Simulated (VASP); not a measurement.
All values below come from modified Becke-Johnson potential (mBJ), VASP's LDA PAW potentials (set 64) (plane waves; VASP 6.6.1).

Input for VASP

INCAR:
```
SYSTEM = ZnSe
ISIF = 0
LMAXMIX = 4
SIGMA = 0.05   # width (eV)
LWAVE = .FALSE.
LASPH = .TRUE.   # aspherical one-centre terms
LORBIT = 11
EDIFF = 1E-6   # SCF stop (eV)
LCHARG = .FALSE.
METAGGA = MBJ
ALGO = Normal   # blocked Davidson
LMIXTAU = .TRUE.
ENCUT = 400
PREC = Accurate
LREAL = .FALSE.   # projection in real space or not
NELM = 200   # most electronic steps
ISMEAR = 0
```

POSCAR:
```
ZnSe
3.9036670
  0.9999999940   0.0000000000   0.0000000000
  0.0000000000   0.9999999940   0.0000000000
  0.0000000000   0.0000000000   1.4445434043
Zn Se
2 2
Direct
  0.0000000000   0.0000000000   0.0000000000
  0.5000000000   0.5000000000   0.5000000000
  0.5000000000   0.0000000000   0.2500000000
  0.0000000000   0.5000000000   0.7500000000
```

File KPOINTS_OPT:
```
k-points along high-symmetry lines
15
Line-mode
Reciprocal
  0.000000   0.000000   0.000000 ! GAMMA
  0.500000   0.500000   0.000000 ! S

  0.000000   0.000000   0.000000 ! GAMMA
  0.000000   0.000000   0.500000 ! Z

  0.000000   0.000000   0.000000 ! GAMMA
  0.500000   0.000000   0.000000 ! X

  0.000000   0.000000   0.000000 ! GAMMA
  0.000000   0.500000   0.000000 ! Y

  0.000000   0.000000   0.000000 ! GAMMA
  0.500000   0.000000   0.500000 ! U

  0.000000   0.000000   0.000000 ! GAMMA
  0.000000   0.500000   0.500000 ! T

  0.500000   0.500000   0.000000 ! S
  0.500000   0.500000   0.500000 ! R

  0.000000   0.000000   0.500000 ! Z
  0.500000   0.500000   0.500000 ! R
```

### KPOINTS
```
Automatic mesh
0
Gamma
6 6 4
0 0 0
```

POTCAR, in this order: Zn Se (LDA.64 set). Program: vasp_std. Read from the step before: WAVECAR.

Output of the run:

File OUTCAR:
```
 ion  position               nearest neighbor table
   1  0.000  0.000  0.000-   3 2.41   4 2.41   4 2.41   3 2.41
   2  0.500  0.500  0.500-   3 2.41   4 2.41   3 2.41   4 2.41
   3  0.500  0.000  0.250-   1 2.41   2 2.41   2 2.41   1 2.41
   4  0.000  0.500  0.750-   1 2.41   2 2.41   1 2.41   2 2.41
  LATTYP: Found a simple tetragonal cell.
 ALAT       =     3.9036669767
 C/A-ratio  =     1.4445434130
 Subroutine PRICEL returns following result:
  LATTYP: Found a body centered tetragonal cell.
 ALAT       =     3.9036669767
 C/A-ratio  =     1.4445434130
 Subroutine GETGRP returns: Found  8 space group operations
The static configuration has the point symmetry D_2d.
The dynamic configuration has the point symmetry D_2d.
 Subroutine INISYM returns: Found  8 space group operations
 Subroutine IBZKPT returns following result:
 Found     30 irreducible k-points:

 Following reciprocal coordinates:
            Coordinates               Weight
  0.000000  0.000000  0.000000      1.000000
  0.166667  0.000000  0.000000      4.000000
  0.333333  0.000000  0.000000      4.000000
  0.500000  0.000000  0.000000      2.000000
  0.166667  0.166667  0.000000      4.000000
  0.333333  0.166667  0.000000      8.000000
  0.500000  0.166667  0.000000      4.000000
  0.333333  0.333333  0.000000      4.000000
  0.500000  0.333333  0.000000      4.000000
  0.500000  0.500000  0.000000      1.000000
  0.000000  0.000000  0.250000      2.000000
  0.166667  0.000000  0.250000      8.000000
  0.333333  0.000000  0.250000      8.000000
  0.500000  0.000000  0.250000      4.000000
  0.166667  0.166667  0.250000      8.000000
  0.333333  0.166667  0.250000     16.000000
  0.500000  0.166667  0.250000      8.000000
  0.333333  0.333333  0.250000      8.000000
  0.500000  0.333333  0.250000      8.000000
...
```

**OSZICAR**
```
       N       E                     dE             d eps       ncg     rms          rms(c)
DAV:   1    -0.910554777856E+02   -0.91055E+02   -0.56533E+00  1536   0.380E+01    0.546E+00
DAV:   2    -0.911732326540E+02   -0.11775E+00   -0.36851E+00  1320   0.197E+01    0.106E+01
DAV:   3    -0.913203497640E+02   -0.14712E+00   -0.22237E-01  1470   0.434E+00    0.114E+01
DAV:   4    -0.911306257562E+02    0.18972E+00   -0.53412E-01  1328   0.591E+00    0.896E+00
DAV:   5    -0.895391978396E+02    0.15914E+01   -0.46853E-01  1320   0.572E+00    0.389E+00
DAV:   6    -0.894457831777E+02    0.93415E-01   -0.35755E-01  1320   0.468E+00    0.370E+00
DAV:   7    -0.890105830644E+02    0.43520E+00   -0.10629E-01  1320   0.254E+00    0.255E+00
DAV:   8    -0.886302808206E+02    0.38030E+00   -0.29941E-02  1320   0.102E+00    0.146E+00
DAV:   9    -0.885046759102E+02    0.12560E+00   -0.35235E-02  1340   0.201E+00    0.605E-01
DAV:  10    -0.885285205919E+02   -0.23845E-01   -0.18386E-02  1328   0.156E+00    0.949E-01
DAV:  11    -0.884594451887E+02    0.69075E-01   -0.12491E-03  1482   0.313E-01    0.595E-01
DAV:  12    -0.884430412560E+02    0.16404E-01   -0.54364E-04  1346   0.391E-01    0.552E-01
DAV:  13    -0.883532812227E+02    0.89760E-01   -0.59744E-04  1404   0.188E-01    0.292E-01
DAV:  14    -0.883256334181E+02    0.27648E-01   -0.21198E-04  1320   0.123E-01    0.199E-01
DAV:  15    -0.882994217142E+02    0.26212E-01   -0.53609E-05  1452   0.653E-02    0.922E-02
DAV:  16    -0.882910844866E+02    0.83372E-02   -0.33597E-05  1416   0.538E-02    0.843E-02
DAV:  17    -0.882800832629E+02    0.11001E-01   -0.68088E-06  1580   0.500E-02    0.364E-02
DAV:  18    -0.882745580358E+02    0.55252E-02   -0.53028E-06  1350   0.232E-02    0.158E-02
DAV:  19    -0.882717272007E+02    0.28308E-02   -0.22468E-06  1220   0.154E-02    0.130E-02
DAV:  20    -0.882691504932E+02    0.25767E-02   -0.42920E-07   702   0.588E-03    0.210E-03
DAV:  21    -0.882693137252E+02   -0.16323E-03   -0.26929E-07   702   0.534E-03    0.415E-03
DAV:  22    -0.882690493627E+02    0.26436E-03   -0.40187E-08   690   0.270E-03    0.275E-03
DAV:  23    -0.882687680501E+02    0.28131E-03   -0.15676E-08   684   0.117E-03    0.155E-03
DAV:  24    -0.882684313617E+02    0.33669E-03   -0.10907E-08   684   0.134E-03    0.375E-04
DAV:  25    -0.882685242380E+02   -0.92876E-04   -0.63587E-09   684   0.643E-04    0.176E-04
DAV:  26    -0.882685089620E+02    0.15276E-04   -0.20543E-09   684   0.437E-04    0.255E-04
DAV:  27    -0.882685080438E+02    0.91819E-06   -0.28757E-10   684   0.146E-04
   1 F= -.88268508E+02 E0= -.88268508E+02  d E =-.298839E-16
       N       E                     dE             ncg
       N       E                     dE             ncg
       N       E                     dE             ncg
       N       E                     dE             ncg
```

File OUTCAR:
```
------------------------ aborting loop because EDIFF is reached ----------------------------------------
  volume of cell :       85.93
      direct lattice vectors                 reciprocal lattice vectors
     3.903666977  0.000000000  0.000000000     0.256169393  0.000000000  0.000000000
     0.000000000  3.903666977  0.000000000     0.000000000  0.256169393  0.000000000
     0.000000000  0.000000000  5.639016418     0.000000000  0.000000000  0.177335891
  FREE ENERGIE OF THE ION-ELECTRON SYSTEM (eV)
  ---------------------------------------------------
  free  energy   TOTEN  =       -88.2685080438 eV

  energy  without entropy=      -88.2685080438  energy(sigma->0) =      -88.26850804

     CMBJ =    1.0000

     CMBJA=   -0.0120

     CMBJB=    1.0230

     CMBJE=    0.5000

    CMBJ =    1.2822

 total charge

# of ion       s       p       d       tot
------------------------------------------
    1        0.444   0.433   9.805  10.682
    2        0.444   0.433   9.805  10.682
    3        1.552   2.732   0.034   4.319
    4        1.552   2.732   0.034   4.319
--------------------------------------------------
tot          3.993   6.330  19.678  30.001
```
(Selected blocks of OUTCAR.)

### OUTCAR
```
 val. band max:        2.5881232369   @ k =   0.0000   0.0000   0.0000

 cond. band min:       5.5553017727   @ k =   0.0000   0.0000   0.0000


 Fermi energy:         2.8629160977

 k-point     1 :       0.0000    0.0000    0.0000
  band No.  band energies     occupation
      1     -10.8059      2.00000
      2      -9.7410      2.00000
      3      -3.8762      2.00000
      4      -3.8673      2.00000
      5      -3.8673      2.00000
      6      -3.7603      2.00000
      7      -3.5799      2.00000
      8      -3.5799      2.00000
      9      -3.3710      2.00000
     10      -3.3661      2.00000
     11      -3.3158      2.00000
     12      -3.2193      2.00000
     13      -1.9950      2.00000
     14       0.4577      2.00000
     15       0.4577      2.00000
     16       2.5082      2.00000
     17       2.5881      2.00000
     18       2.5881      2.00000
     19       5.5553      0.00000
     20       6.4284      0.00000
     21       7.0873      0.00000
     22       9.2046      0.00000

 k-point     2 :       0.1667    0.0000    0.0000
  band No.  band energies     occupation
      1     -10.6824      2.00000
      2      -9.7384      2.00000
      3      -3.8608      2.00000
      4      -3.8484      2.00000
      5      -3.8459      2.00000
      6      -3.7425      2.00000
      7      -3.6016      2.00000
      8      -3.5330      2.00000
      9      -3.3737      2.00000
     10      -3.3672      2.00000
     11      -3.3326      2.00000
     12      -3.1594      2.00000
     13      -1.9637      2.00000
     14      -0.1385      2.00000
     15       0.6436      2.00000
     16       1.4628      2.00000
     17       2.1209      2.00000
     18       2.5125      2.00000
     19       6.4708      0.00000
     20       6.8670      0.00000
     21       8.1250      0.00000
     22       8.9831      0.00000

 k-point     3 :       0.3333    0.0000    0.0000
  band No.  band energies     occupation
      1     -10.3643      2.00000
...
```

mBJ is a potential without an energy functional, so only the levels count.

The compound is ZnSe in the zinc blende structure. This cell is a film held at an in-plane strain of -1 % and -1 %.
